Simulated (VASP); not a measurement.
# YIn3 (Pm-3m) in VASP: a series of runs

Runs on YIn3. Level: PBEsol. Tasks: single point.

All numbers are computed with VASP 6.6.1; they aren't measurements. Logs are shortened: lines on timing, memory, paths and dates and some standing lists are left out, and cuts for length are marked.

**1. The cell of the first run**

Symmetry: Pm-3m, No. 221, cubic system. Conventional cell: a = 4.600 Å, b = 4.600 Å, c = 4.600 Å, α = 90.00°, β = 90.00°, γ = 90.00°. Within 4.3 Å of Y (site symmetry m-3m) lie 12 In at 3.25 Å. Within 4.3 Å of In (site symmetry 4/mmm) lie 4 Y at 3.25 Å and 8 In at 3.25 Å.

**2. Single point, PBEsol**

Contents of INCAR:

```
SYSTEM = YIn3
ALGO     = Normal         ! electronic algorithm
EDIFF    = 1E-6           ! SCF threshold, eV
ENCUT    = 520            ! plane-wave cutoff, eV
GGA      = PS             ! functional
ISIF     = 2              ! what is computed and relaxed
ISMEAR   = 0              ! smearing method
LASPH    = .True.         ! aspherical terms in the spheres
LCHARG   = .False.        ! write CHGCAR
LREAL    = .False.        ! projectors in reciprocal space
LWAVE    = .False.        ! write WAVECAR
NBANDS   = 33             ! bands
NELM     = 100            ! most SCF steps
PREC     = Accurate       ! precision mode
SIGMA    = 0.05           ! smearing width, eV
```

Contents of KPOINTS:

```
k-points
0
Gamma
  8 8 8
  0 0 0
```

Contents of POSCAR:

```
YIn3
1.0
    4.6000000000      0.0000000000      0.0000000000
    0.0000000000      4.6000000000      0.0000000000
    0.0000000000      0.0000000000      4.6000000000
Y In
1 3
Direct
    0.0000000000      0.0000000000      0.0000000000
    0.0000000000      0.5000000000      0.5000000000
    0.5000000000      0.5000000000      0.0000000000
    0.5000000000      0.0000000000      0.5000000000
```

Potentials or basis: VASP PAW PBE potentials, release 64 (Y_sv, In_d).

Launch:

```
> cat potpaw_PBE.64/Y_sv/POTCAR potpaw_PBE.64/In_d/POTCAR > POTCAR
> mpirun -np 1 vasp_std > vasp.out
```

OUTCAR:

```text
SYSTEM = YIn3
   EDIFF = 1E-6
   ENCUT = 520
   GGA = PS
   ISIF = 2
   ISMEAR = 0
   LASPH = .True.
   LREAL = .False.
   NELM = 100
   PREC = Accurate

 ion  position               nearest neighbor table
   1  0.000  0.000  0.000-   2 3.25   3 3.25   4 3.25   2 3.25   4 3.25   2 3.25   3 3.25   2 3.25
                             3 3.25   4 3.25   4 3.25   3 3.25
   2  0.000  0.500  0.500-   1 3.25   3 3.25   4 3.25   1 3.25   3 3.25   1 3.25   4 3.25   1 3.25
                             3 3.25   4 3.25   3 3.25   4 3.25
   3  0.500  0.500  0.000-   1 3.25   2 3.25   4 3.25   2 3.25   4 3.25   1 3.25   4 3.25   4 3.25
                             1 3.25   2 3.25   2 3.25   1 3.25
   4  0.500  0.000  0.500-   1 3.25   2 3.25   3 3.25   1 3.25   3 3.25   2 3.25   3 3.25   3 3.25
                             1 3.25   2 3.25   1 3.25   2 3.25

  LATTYP: Found a simple cubic cell.
 ALAT       =     4.6000000000

  Lattice vectors:

 A1 = (   4.6000000000,   0.0000000000,   0.0000000000)
 A2 = (   0.0000000000,   4.6000000000,   0.0000000000)
 A3 = (   0.0000000000,   0.0000000000,   4.6000000000)

Analysis of symmetry for initial positions (statically):
=====================================================================
 Subroutine PRICEL returns:
 Original cell was already a primitive cell.

 Routine SETGRP: Setting up the symmetry group for a
 simple cubic supercell.

 Subroutine GETGRP returns: Found 48 space group operations
 (whereof 48 operations were pure point group operations)
 out of a pool of 48 trial point group operations.

The static configuration has the point symmetry O_h .

Analysis of symmetry for dynamics (positions and initial velocities):
=====================================================================
 Subroutine PRICEL returns:
 Original cell was already a primitive cell.

 Routine SETGRP: Setting up the symmetry group for a
 simple cubic supercell.

 Subroutine GETGRP returns: Found 48 space group operations
 (whereof 48 operations were pure point group operations)
 out of a pool of 48 trial point group operations.

The dynamic configuration has the point symmetry O_h .

 Subroutine INISYM returns: Found 48 space group operations
 (whereof 48 operations are pure point group operations),
 and found     1 'primitive' translations

----------------------------------------------------------------------------------------

                                     Primitive cell

  volume of cell :      97.3360

  direct lattice vectors                    reciprocal lattice vectors
[... 93 lines left out ...]
   EDIFFG = 0.1E-04   stopping-criterion for IOM
   NSW    =      0    number of steps for IOM
   IBRION =     -1    ionic relax: 0-MD 1-quasi-New 2-CG
   NFREE  =      0    steps in history (QN), initial steepest desc. (CG)
   ISIF   =      2    stress and relaxation
   ISYM   =      2    0-nonsym 1-usesym 2-fastsym
   POTIM  = 0.5000    time-step for ionic-motion
   TEBEG  =    0.0;   TEEND  =   0.0 temperature during run
   PSTRESS=    0.0 pullay stress
   NELECT =      50.0000    total number of electrons
   NUPDOWN=      -1.0000    fix difference up-down
   EMIN   =  10.00;   EMAX   =-10.00  energy-range for DOS
   EFERMI =   0.00;   METHOD = LEGACY
   ISMEAR =     0;   SIGMA  =   0.05  broadening in eV -4-tet -1-fermi 0-gaus
   EFERMI_NEDOS =   21; number of points for ismear=-14 and -15
   IALGO  =     38    algorithm
   IMIX   =      4    mixing-type and parameters
     AMIX     =   0.40;   BMIX     =  1.00
     AMIX_MAG =   1.60;   BMIX_MAG =  1.00
  volume/ion in A,a.u.               =      24.33       164.21
  Fermi-wavevector in a.u.,A,eV,Ry     =   1.311114  2.477646 23.388673  1.719019
  Thomas-Fermi vector in A             =   2.441597
   LORBIT       =      0    0 simple, 1 ext, 2 COOP (PROOUT), +10 PAW based schemes
   GGA     = PS    functional components
   LHFCALC =     F    Hartree Fock is set to
   AEXX    =    0.0000 exact exchange contribution
   IVDW    =     0    specifies the selected vdW correction
   LEPSILON=     F    determine dielectric tensor
   LRPA    =     F    only Hartree local field effects (RPA)
 non-spin polarized calculation
 Gauss-broadening in eV      SIGMA  =   0.05
  energy-cutoff  :      520.00
  volume of cell :       97.34
 maximum number of plane-waves:      2657
 NGX is ok and might be reduce to    36
   NGX = 17   NGY = 17   NGZ = 17

 number of electron      49.9999964 magnetization

 Free energy of the ion-electron system (eV)
  ---------------------------------------------------
  ext. energy  EPLUGINS =         0.00000000
  ---------------------------------------------------
  free energy    TOTEN  =       -17.74017875 eV

  energy without entropy =      -17.73750475  energy(sigma->0) =      -17.73884175

 E-fermi :   7.3219     XC(G=0): -10.7749

 val. band max:        7.3065346419   @ k =   0.2500   0.0000   0.0000
 cond. band min:       7.3421219146   @ k =   0.3750   0.2500   0.0000
 fundamental gap:      0.0355872727
 Fermi energy:         7.3218617509

 k-point     1 :       0.0000    0.0000    0.0000
  band No.  band energies     occupation
      1     -35.3165      2.00000
      2     -15.3684      2.00000
      3     -15.3684      2.00000
      4     -15.3684      2.00000
      5      -7.3902      2.00000
      6      -7.3828      2.00000
[... 853 lines left out ...]
     32      12.3033      0.00000
     33      12.3690      0.00000

 [... further k-points ...]

------------------------ aborting loop because EDIFF is reached ----------------------------------------

  FORCE on cell =-STRESS in cart. coord.  units (eV):
  Direction    XX          YY          ZZ          XY          YZ          ZX
  --------------------------------------------------------------------------------------
  -------------------------------------------------------------------------------------
  Total       -0.8385238     -0.8385238     -0.8385238      0.0000000      0.0000000      0.0000000
  in kB      -13.8023329    -13.8023329    -13.8023329      0.0000000      0.0000000      0.0000000
  external PRESSURE =     -13.8023329 kB  Pullay stress =       0.0000000 kB

 VOLUME and BASIS-vectors are now :
 -----------------------------------------------------------------------------
  energy-cutoff  :      520.00
  volume of cell :       97.34
      direct lattice vectors                 reciprocal lattice vectors
     4.600000000  0.000000000  0.000000000     0.217391304  0.000000000  0.000000000
     0.000000000  4.600000000  0.000000000     0.000000000  0.217391304  0.000000000
     0.000000000  0.000000000  4.600000000     0.000000000  0.000000000  0.217391304

 POSITION                                       TOTAL-FORCE (eV/Angst)
 -----------------------------------------------------------------------------------
      0.00000      0.00000      0.00000         0.000000      0.000000      0.000000
      0.00000      2.30000      2.30000         0.000000      0.000000      0.000000
      2.30000      2.30000      0.00000         0.000000      0.000000      0.000000
      2.30000      0.00000      2.30000         0.000000      0.000000      0.000000
 -----------------------------------------------------------------------------------
    total drift:                                0.000000      0.000000      0.000000

  FREE ENERGIE OF THE ION-ELECTRON SYSTEM (eV)
  ---------------------------------------------------
  free  energy   TOTEN  =       -17.7401787514 eV

  energy  without entropy=      -17.7375047460  energy(sigma->0) =      -17.73884175
```

OSZICAR:

```text
N       E                     dE             d eps       ncg     rms          rms(c)
DAV:   1     0.473677817380E+03    0.47368E+03   -0.24103E+04  2310   0.203E+03
DAV:   2     0.271737051478E+02   -0.44650E+03   -0.43545E+03  2318   0.477E+02
DAV:   3    -0.160221780550E+02   -0.43196E+02   -0.42411E+02  2825   0.166E+02
DAV:   4    -0.182732482441E+02   -0.22511E+01   -0.22384E+01  3635   0.354E+01
DAV:   5    -0.183319614765E+02   -0.58713E-01   -0.58620E-01  3411   0.464E+00    0.247E+01
DAV:   6    -0.178473669142E+02    0.48459E+00   -0.73991E-01  3048   0.823E+00    0.153E+01
DAV:   7    -0.177533945999E+02    0.93972E-01   -0.71475E-01  3432   0.670E+00    0.317E+00
DAV:   8    -0.177406961376E+02    0.12698E-01   -0.11253E-01  2826   0.283E+00    0.685E-01
DAV:   9    -0.177401448011E+02    0.55134E-03   -0.76502E-03  3180   0.551E-01    0.166E-01
DAV:  10    -0.177401735680E+02   -0.28767E-04   -0.57996E-04  3224   0.147E-01    0.131E-01
DAV:  11    -0.177401763749E+02   -0.28068E-05   -0.71574E-05  3000   0.493E-02    0.372E-02
DAV:  12    -0.177401792490E+02   -0.28742E-05   -0.11378E-05  2949   0.195E-02    0.194E-02
DAV:  13    -0.177401787514E+02    0.49756E-06   -0.12725E-06  1805   0.882E-03
   1 F= -.17740179E+02 E0= -.17738842E+02  d E =-.267401E-02
```

stdout:

```text
POSCAR found type information on POSCAR Y In
 POSCAR found :  2 types and       4 ions
 scaLAPACK will be used
 -----------------------------------------------------------------------------
|                                                                             |
|                                                                             |
|     You enforced a specific xc type in the INCAR file but a different       |
|     I HOPE YOU KNOW WHAT YOU ARE DOING!                                     |
|                                                                             |
 -----------------------------------------------------------------------------

 LDA part: xc-table for (Slater+PW92), standard interpolation
 POSCAR, INCAR and KPOINTS ok, starting setup
 FFT: planning ... GRIDC
 FFT: planning ... GRID_SOFT
 FFT: planning ... GRID
 WAVECAR not read
 entering main loop
```

It took 77 s on 1 thread of AMD EPYC 7R13 (Zen 3), shared host; peak memory 0.25 GiB.

Results:

```yaml
Free_energy: -17.7402 eV
Pressure: -1.4 GPa
Band_gap_on_the_k_mesh: zero (band 25 reaches 7.66 eV, above the bottom of band 26 at 4.95 eV)
```

Levels at points of the mesh, in eV from the Fermi level:
```tsv
k point	band 22	band 23	band 24	band 25	band 26	band 27	band 28	band 29
(0.00, 0.00, 0.00)	-2.83	-1.56	-1.56	-1.56	2.08	2.08	2.08	2.75
(0.50, 0.00, 0.00)	-1.43	-1.43	-1.41	-1.00	1.47	1.47	1.71	2.13
(0.50, 0.50, 0.00)	-5.48	-3.73	-0.36	-0.36	1.25	1.91	2.37	2.54
(0.50, 0.50, 0.50)	-4.94	-3.72	-2.37	-2.37	-2.37	1.91	2.99	2.99
```

Caveat: the PAW data sets were made with another functional, which shifts forces and pressure a little; spin-orbit coupling is left out, which moves the levels of the heavy elements.

**3. Single point, PBEsol**

Contents of INCAR:

```
PREC = Accurate
ENCUT = 520
EDIFF = 1E-6
ISMEAR = 0
SIGMA = 0.05
LREAL = False
LASPH = True
NELM = 80
ALGO = Normal
ISIF = 2
LWAVE = False
LCHARG = False
GGA = PS
NBANDS = 33
```

Contents of KPOINTS:

```
Automatic mesh
0
Gamma
  8 8 8
```

POSCAR is that of step 2.

Potentials or basis: VASP PAW PBE potentials, release 64 (Y_sv, In_d).

Launch:

```
> cat potpaw_PBE.64/Y_sv/POTCAR potpaw_PBE.64/In_d/POTCAR > POTCAR
> mpirun -np 1 vasp_std > vasp.out
```

Wall time 77 s (1 thread of AMD EPYC 7R13 (Zen 3), shared host); peak memory 0.25 GiB.

The run converged. Its results:

* Free energy: -17.7402 eV
* Pressure: -1.4 GPa
* Band gap on the k mesh: zero (band 25 reaches 7.66 eV, above the bottom of band 26 at 4.95 eV)

Levels at points of the mesh, in eV from the Fermi level:
| k point | band 23 | band 24 | band 25 | band 26 | band 27 | band 28 |
| --- | --- | --- | --- | --- | --- | --- |
| (0.00, 0.00, 0.00) | -1.56 | -1.56 | -1.56 | 2.08 | 2.08 | 2.08 |
| (0.50, 0.00, 0.00) | -1.43 | -1.41 | -1.00 | 1.47 | 1.47 | 1.71 |
| (0.50, 0.50, 0.00) | -3.73 | -0.36 | -0.36 | 1.25 | 1.91 | 2.37 |
| (0.50, 0.50, 0.50) | -3.72 | -2.37 | -2.37 | -2.37 | 1.91 | 2.99 |

Caveat: the PAW data sets were made with another functional, which shifts forces and pressure a little; spin-orbit coupling is left out, which moves the levels of the heavy elements.
